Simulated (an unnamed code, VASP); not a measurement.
# CeO2 in two plane-wave programs, part 2 of 2

One calculation is typed for both programs; each brings its own data sets. How far apart do they land? The cell is taken from a series of runs on this material, whose earlier steps may have relaxed, scaled, displaced or heated it; both programs get it as it stands.

VASP 6.6.1 and the unnamed code.

So far: The structure; VASP: single point, HSE06.

## (3) the unnamed code: single point, HSE06

Level of this step: the unnamed code beside VASP: Kohn-Sham DFT, plane waves, HSE06 (unnamed code).

The unnamed code runs on its PAW soft_1 files.

The same cell, functional, mesh and smearing now go to the unnamed code.

File input.yaml:

```yaml
crystal:
  lattice:
    - [0.0, 2.7348120108, 2.7348120108]
    - [2.7348120108, 0.0, 2.7348120108]
    - [2.7348120108, 2.7348120108, 0.0]
  atoms:
    - { symbol: Ce, position: [0.0, 0.0, 0.0] }
    - { symbol: O, position: [0.25, 0.25, 0.25] }
    - { symbol: O, position: [0.75, 0.75, 0.75] }
kpoints:
  mp_grid: { grid: [6, 6, 6] }
scf:
  occupations: { method: fermi_dirac, width: 0.02 }
hamiltonian:
  xc: hse06
  pseudopotentials: { kind: paw, paw: { folder: soft_1 } }
basis:
  ecutwfc: 600
output:
  forces: true
  stress: true
```

On the command line:

```console
$ dft run input.yaml --threads 8 --pin off --max-ram 18432MiB --backend cpu --events-out ev --progress --plain --runs-dir out
```

Numbers of over 12 decimals in the logs are rounded to 6 here.

The log of the run:

```text
Warning: output.stress: scf.convergence.dr2_threshold = 1e-7 eV (the SCF's general default) is looser than the 3e-10 eV advised for a printed stress (1e-10 eV for each atom of the cell: 3). What an SCF threshold leaves in a stress goes as its square root, and in the free energy as the threshold itself, and one threshold admits the most on a small cell: [figures from the program's tests cut] Set scf.convergence.dr2_threshold to 3e-10 eV or tighter. The threshold is an SCF's pass mark: one that does not reach it within its budget of iterations ends unconverged, or closes short of it on a stop that the run arms, and scf.convergence.dr2_threshold's page says what that costs each kind of run
Warning: output.stress: scf.exx.energy_threshold = 1e-6 eV is looser than the 3e-8 eV advised for a stress under a hybrid functional (1e-8 eV for each atom of the cell: 3). Every SCF of the exchange loop can meet its threshold on dr2 while the loop round them stops early: no threshold on dr2 bounds what that leaves in the stress. Set scf.exx.energy_threshold to 3e-8 eV or tighter. The threshold is the loop's pass mark: a loop that does not reach it within its budget of cycles ends unconverged, and scf.exx.energy_threshold's page has the law
band count auto-derived: 22 (N_el = 24.0; filled up to band 12; 16 by the electrons, moments and atoms)
Engine: dft, aarch64-unknown-linux-gnu
Pseudopotentials: kind: paw
Pseudopotential: Ce, paw, valence charge 12, recommended cutoff 420 eV (normal), soft_1/Ce.paw
Pseudopotential: O, paw, valence charge 6, recommended cutoff 420 eV (normal), soft_1/O.paw
Functional definition: HSE06
  parameter a = 0.25
  parameter omega = 0.11/bohr
  exchange = pbe_x - a*pbe_x_sr(omega) + a*exact_x_sr(omega)
  correlation = pbe_c
Crystal: 3 atoms, lattice volume = 40.908 Å³
Basis set: ecut = 600 eV, 1363 PW (Γ), exchange–correlation on 64×64×64 points (8 copies of the dense FFT grid, shifted against one another)
Bands: 22, of which v1, the nominal top of the filled ones, is band 12 counted from 1 (11 counted from 0)
Symmetry: 48 space group operations
Space group: Fm-3m (ITA 225), of the structure as read, at distance tolerance 3.4e-5 Å
k-points: 16 of 216
Non-local potential: Ce, projectors of the file, l = 0: 3, l = 1: 2, l = 2: 2, l = 3: 3
Non-local potential: O, projectors of the file, l = 0: 2, l = 1: 2, l = 2: 1
PAW form: soft (Blöchl's): semilocal exchange-correlation on the pseudo side does not see the compensation charge
PAW frozen core: Ce, regenerated for the run's functional, and the local potential with it (the file was generated under x = pbe(κ = 0.804, μ = 0.219515), c = pbe(β = 0.066725))
PAW frozen core: O, regenerated for the run's functional, and the local potential with it (the file was generated under x = pbe(κ = 0.804, μ = 0.219515), c = pbe(β = 0.066725))
PAW one-centre angular grid: Ce, 590 points (default); XC on 64 Gauss nodes
PAW one-centre angular grid: O, 110 points (default); XC on 96 Gauss nodes
Initial density: superposition of atomic densities (chi_scale 0.1, normalization cell, long waves kept (reshape's long-wave potential 0.00 eV rms))
Initial wavefunctions: pseudopotential atomic-orbital guess
Functional: x = pbe(κ = 0.804, μ = 0.219515), c = pbe(β = 0.066725), warm-up for x = pbe(κ = 0.804, μ = 0.219515) + 0.25 (exact − pbe) at short range (hse, ω = 0.207870 Å⁻¹), c = pbe(β = 0.066725); HSE06 as pw.x's `hse` composes it (authors' and Libxc's form: `xc: wpbeh`)
SCF iter   1: F=—  HF=-7715.874354 eV  |F-HF|=—  |Δ(HF+E_count)|=         —  Δρ=4.65e-2  dr2=6.27e-1  ethr=1.00e-1  ⟨swp⟩=3.4  Hψ=851  notcnv=0
preconditioner: auto → none  [insulator: Δε(μ)=1.997 eV  Ē_g=11.747 eV  σ=0.020 eV  W_gap=1.00  n_scr=14 (ndim 8)  ℏωp=27.2 eV  f_vac=0.000  D(μ)=0.00/eV (n_scr^D=0)]
SCF iter   2: F=—  HF=-7716.024266 eV  |F-HF|=—  |Δ(HF+E_count)|=   1.50e-1  Δρ=2.22e-2  dr2=1.44e-1  ethr=2.61e-3  ⟨swp⟩=4.2  Hψ=1057  notcnv=0  defer=1
iter 3 solved again at ethr=1.59e-5 eV; its pass at ethr=6.00e-4 eV (dr2=3.80e-3 eV) is discarded
SCF iter   3: F=—  HF=-7716.054191 eV  |F-HF|=—  |Δ(HF+E_count)|=   2.99e-2  Δρ=3.64e-3  dr2=3.93e-3  ethr=1.59e-5  ⟨swp⟩=4.0  Hψ=1567  notcnv=0  defer=5
SCF iter   4: F=—  HF=-7716.054274 eV  |F-HF|=—  |Δ(HF+E_count)|=   8.36e-5  Δρ=1.08e-3  dr2=5.98e-4  ethr=1.59e-5  ⟨swp⟩=3.4  Hψ=762  notcnv=0  defer=5
SCF iter   5: F=-7716.054258 eV  HF=-7716.054260 eV  |F-HF|=1.97e-6  |Δ(HF+E_count)|=   1.45e-5  Δρ=1.12e-4  dr2=5.13e-6  ethr=2.49e-6  ⟨swp⟩=3.4  Hψ=786  notcnv=0
SCF 1 stopped early in 5 iterations: F = -7716.054258 eV  dr2 = 5.13e-6
  greatest PAW one-centre occupation: 0.982 electrons in one spin orbital (limit 2), on the Ce atom at site 0 (counted from 0), in its partial waves of l = 0
Initial density: handed on by an earlier stage of this run
Initial wavefunctions: those handed on with the density
Functional: x = pbe(κ = 0.804, μ = 0.219515) + 0.25 (exact − pbe) at short range (hse, ω = 0.207870 Å⁻¹), c = pbe(β = 0.066725); HSE06 as pw.x's `hse` composes it (authors' and Libxc's form: `xc: wpbeh`)
Exchange kernel: α = 0.2500, screened, ω = 0.2079 Å⁻¹, Wigner–Seitz truncation, v(0) = 1046.4513 eV·Å³, q-mesh 6×6×6, nearest image of the exchange supercell L = 23.21 Å, pair-density grid 18×18×18, without the augmentation charges, whose exchange is taken in its separable form by FFT convolution over the k-point mesh (sized by the pseudopotential files, 27×27×27 at the most), smooth part of the exact exchange by density-matrix convolution
Frozen-core exchange: fock
SCF iter   1: F=—  HF=-7719.354738 eV  |F-HF|=—  |Δ(HF+E_count)|=         —  Δρ=5.83e-2  dr2=2.00e0  ethr=2.14e-7  ⟨swp⟩=7.3  Hψ=1946  notcnv=0
preconditioner: auto → none  [insulator: Δε(μ)=5.376 eV  Ē_g=15.211 eV  σ=0.020 eV  W_gap=1.00  n_scr=14 (ndim 8)  ℏωp=27.2 eV  f_vac=0.040  D(μ)=0.00/eV (n_scr^D=0)]
SCF iter   2: F=—  HF=-7719.592949 eV  |F-HF|=—  |Δ(HF+E_count)|=   2.38e-1  Δρ=1.15e-1  dr2=6.33e0  ethr=2.14e-7  ⟨swp⟩=7.0  Hψ=1807  notcnv=0  recentre
SCF iter   3: F=—  HF=-7718.904973 eV  |F-HF|=—  |Δ(HF+E_count)|=   6.88e-1  Δρ=2.27e-2  dr2=2.80e-1  ethr=2.14e-7  ⟨swp⟩=7.0  Hψ=1714  notcnv=0
SCF iter   4: F=—  HF=-7718.845368 eV  |F-HF|=—  |Δ(HF+E_count)|=   5.96e-2  Δρ=1.08e-2  dr2=5.96e-2  ethr=2.14e-7  ⟨swp⟩=6.0  Hψ=1595  notcnv=0
[...]
SCF iter   8: F=—  HF=-7718.872114 eV  |F-HF|=—  |Δ(HF+E_count)|=   2.70e-4  Δρ=3.09e-5  dr2=1.11e-3  ethr=2.14e-7  ⟨swp⟩=3.9  Hψ=1016  notcnv=0
SCF iter   9: F=—  HF=-7718.876185 eV  |F-HF|=—  |Δ(HF+E_count)|=   4.07e-3  Δρ=2.80e-3  dr2=3.97e-3  ethr=1.36e-9  ⟨swp⟩=6.0  Hψ=1446  notcnv=0
SCF iter  10: F=—  HF=-7718.875773 eV  |F-HF|=—  |Δ(HF+E_count)|=   4.12e-4  Δρ=2.15e-3  dr2=2.27e-3  ethr=1.36e-9  ⟨swp⟩=5.2  Hψ=1337  notcnv=0
SCF iter  11: F=—  HF=-7718.875432 eV  |F-HF|=—  |Δ(HF+E_count)|=   3.40e-4  Δρ=4.83e-4  dr2=1.42e-4  ethr=1.36e-9  ⟨swp⟩=6.0  Hψ=1411  notcnv=0
SCF iter  12: F=-7718.875491 eV  HF=-7718.875491 eV  |F-HF|=6.61e-7  |Δ(HF+E_count)|=   5.89e-5  Δρ=5.49e-5  dr2=2.86e-6  ethr=1.36e-9  ⟨swp⟩=5.0  Hψ=1262  notcnv=0
SCF 2 stopped early in 12 iterations: F = -7718.875491 eV  dr2 = 2.86e-6
  greatest PAW one-centre occupation: 0.984 electrons in one spin orbital (limit 2), on the Ce atom at site 0 (counted from 0), in its partial waves of l = 0
hybrid outer 1: dexx = +4.258e-2 eV, tail = 8.33e-5 eV
Exchange kernel: α = 0.2500, screened, ω = 0.2079 Å⁻¹, Wigner–Seitz truncation, v(0) = 1046.4513 eV·Å³, q-mesh 6×6×6, nearest image of the exchange supercell L = 23.21 Å, pair-density grid 18×18×18, without the augmentation charges, whose exchange is taken in its separable form by FFT convolution over the k-point mesh (sized by the pseudopotential files, 27×27×27 at the most), smooth part of the exact exchange by density-matrix convolution
Frozen-core exchange: fock
SCF iter   1: F=—  HF=-7718.874981 eV  |F-HF|=—  |Δ(HF+E_count)|=         —  Δρ=1.74e-4  dr2=1.59e-5  ethr=1.74e-6  ⟨swp⟩=3.0  Hψ=745  notcnv=0
preconditioner: auto → none  [insulator: Δε(μ)=3.566 eV  Ē_g=13.990 eV  σ=0.020 eV  W_gap=1.00  n_scr=14 (ndim 8)  ℏωp=27.2 eV  f_vac=0.042  D(μ)=0.00/eV (n_scr^D=0)]
SCF iter   2: F=—  HF=-7718.874985 eV  |F-HF|=—  |Δ(HF+E_count)|=   4.57e-6  Δρ=2.01e-4  dr2=1.56e-5  ethr=6.33e-8  ⟨swp⟩=4.0  Hψ=741  notcnv=0
SCF iter   3: F=—  HF=-7718.874983 eV  |F-HF|=—  |Δ(HF+E_count)|=   2.21e-6  Δρ=4.30e-5  dr2=4.32e-7  ethr=6.14e-8  ⟨swp⟩=2.0  Hψ=552  notcnv=0
SCF iter   4: F=—  HF=-7718.874983 eV  |F-HF|=—  |Δ(HF+E_count)|=   1.38e-7  Δρ=1.95e-5  dr2=1.88e-7  ethr=1.78e-9  ⟨swp⟩=4.2  Hψ=1010  notcnv=0
SCF iter   5: F=-7718.874983 eV  HF=-7718.874983 eV  |F-HF|=2.39e-9  |Δ(HF+E_count)|=   4.33e-8  Δρ=3.20e-6  dr2=3.26e-9  ethr=7.65e-10  ⟨swp⟩=2.0  Hψ=553  notcnv=0
SCF 3 converged in 5 iterations: F = -7718.874983 eV  dr2 = 3.26e-9
  Residual-converged pass: ⟨swp⟩=4.0  Hψ=815  notcnv=0  max |occ|·‖R‖ = 2.4e-6 eV (tolerance 2.4e-6 eV)  dr2=6.49e-9  dr2_onsite=9.19e-10  max |Δocc| = 0.0e0
hybrid outer 2: dexx = +3.226e-6 eV, tail = 4.75e-8 eV, Δε = 8.29e-3 eV (about 2.26e-4 eV left of the loop's levels)
hybrid SCF converged: 2 outer / 17 inner (+5 warm-up), last move |dexx| = 3.23e-6 eV, tail = 4.75e-8 eV
Stability not checked: this state was not tested for a lower state beside it, because the functional holds exact exchange (a hybrid, or Hartree-Fock), whose exchange loop this test does not read (fock_operator; see scf.lower_state_search)
Free energy (F): -7718.874983 eV
Frozen-core exchange: fock
Harris-Foulkes:  -7718.874983 eV  (|F-HF|=2.39e-9)
Internal energy: -7718.874983 eV  (E = F + TS)
E sigma→0 (E₀):  -7718.874983 eV
Fermi energy:    11.169201 eV
--- Per-component energies (eV) ---
  E_band       = -33.036542
  E_kinetic    = 582.648813
  E_local      = -935.188200  (includes V_loc(G=0)·N_el)
  E_nonlocal   = 188.078485
  E_hartree    = 347.543500
  E_xc         = -237.663004
  E_vxc        = -288.517908  (∫ρ·V_xc dr)
  E_exx        = -63.632568  (= α·E_x^exact, valence–valence)
  E_paw        = -5889.570970  (= ΣΔE_a)
  E_vpaw       = -147.880196  (= ΣTr[D̂ρ^β])
  E_aug_tail   = 0.000382  (compensation charges beyond the density's cutoff)
  E_ewald      = -1710.896219
  E_core_change = -0.195248  (= ΣΔE_core)
  E_smearing   = -0.000000  (= −TS)
  E_closure    = 0.000047  (closes the sum)
  Σ components = -7718.874983   (vs F -7718.874983, Δ=0.00e0)
--- Forces (eV/Å), atoms counted from 1 ---
  atom   1  Ce    -0.00000000     0.00000000    -0.00000000
  atom   2  O      0.00000000     0.00000000     0.00000000
  atom   3  O      0.00000000     0.00000000    -0.00000000
  max |Σ_I F_I| component: 2.31e-17 eV/Å
--- Stress (GPa, compression-positive) ---
       -7.923750      -0.000000       0.000000
        0.000000      -7.923750      -0.000000
        0.000000      -0.000000      -7.923750
  P = ⅓ Tr σ = -7.9238 GPa (-79.238 kbar)
--- Band table (eV; the first three rows and the last of 16) ---
  k-point 0: bands = [... 8 lower, 5.3592, 8.9297, 8.9297, 8.9297, 13.3594, 13.4175]
  k-point 1: bands = [... 8 lower, 6.0496, 8.6657, 8.8072, 8.8072, 13.3762, 13.3762]
  k-point 2: bands = [... 8 lower, 7.3873, 8.3075, 8.6507, 8.6507, 13.2007, 13.2661]
  k-point 15: bands = [... 8 lower, 8.1937, 8.4645, 8.7230, 8.8518, 13.0585, 13.1721]
  guard bands above this table: 8 of the run's 22 bands. The solve was not asked for them (output.publish_guard_bands: true or output.eigenvalues: true publishes all)
```

Together with a second run for the bands (not shown), it took 4.4 min on 8 threads of Arm Neoverse V1, shared host.

In the SCF lines HF is the Harris–Foulkes energy and dr2 the Hartree energy of the density residual, in eV; the loop may stop once dr2 is under the threshold and the program's other checks hold. Hψ counts applications of the Hamiltonian.

The run ends at a pressure of -7.92 GPa.

## (4) Comparison

Known differences besides the potentials themselves: exact exchange at q = 0 is treated differently, which shows on coarse meshes; VASP keeps PBE cores, the unnamed code makes them for the functional; the cutoff is 600 eV in the unnamed code and 520 eV in VASP; VASP takes a coarser grid for exact exchange (PRECFOCK = Fast). Total energies have different zeros and are not compared.

Both answers:

| quantity | unnamed code | VASP | difference |
| --- | --- | --- | --- |
| pressure (GPa) | -7.92 | -7.90 | -0.03 |
| gap on the k mesh (eV) | 3.569 | 3.533 | +0.036 |

A gap on the mesh is an upper bound, since the band edges may lie between its points.

## (5) Outcome

* difference in gap on the k mesh (single point, HSE06): 0.036 eV

The difference in gap on the k mesh is 0.036 eV (single point, HSE06), within the 0.08 eV picked in this series as the mark of a large difference. How closely two codes agree says nothing of how well the functional describes the real material.

[Lines on the potential files, build, host, timing and source positions are cut from VASP's logs without a mark.]

[Logs are printed without paths, hosts, clocks, repeated set-up lines and the standing remarks that a program may print on its own settings, such as how far it seeks lower states.]

[Hosts, paths, dates, database ids (printed as entryN), source tags and the programs' standing remarks are cut or masked in the printed files.]

[VASP runs that did not converge can be left out without a line of their own.]
